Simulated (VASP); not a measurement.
Input:

```
AgGaS2
1.0
   -2.88699     2.88699     5.29743
    2.88699    -2.88699     5.29743
    2.88699     2.88699    -5.29743
Ag Ga S
2 2 4
Direct
  0.00000   0.00000   0.00000
  0.75000   0.25000   0.50000
  0.50000   0.50000   0.00000
  0.25000   0.75000   0.50000
  0.37500   0.41140   0.53640
  0.58860   0.12500   0.96360
  0.87500   0.83860   0.46360
  0.16140   0.62500   0.03640
```

All values below come from PBE GGA, VASP's PBE PAW potentials (set 64) (plane waves; VASP). Run with 400 eV cut-off, 5×5×5 Γ-centred mesh, Gaussian smearing of 0.050 eV, potentials Ag Ga_d S.

Question: What does the run give for the energy per atom (σ→0), band gap (on the k-mesh) with the smallest direct gap where there is one?

Answer: 
The band gap (on the k-mesh) is 0.94 eV. The smallest direct gap (on the k-mesh) is 0.94 eV. The energy per atom (σ→0) is -3.979 eV/atom.

The absolute energy has meaning only against runs of the same code, potentials and settings.

The structure comes from a measured GaAgS2 entry (I-42d) of the Crystallography Open Database, whose conditions weren't checked. It was relaxed first.
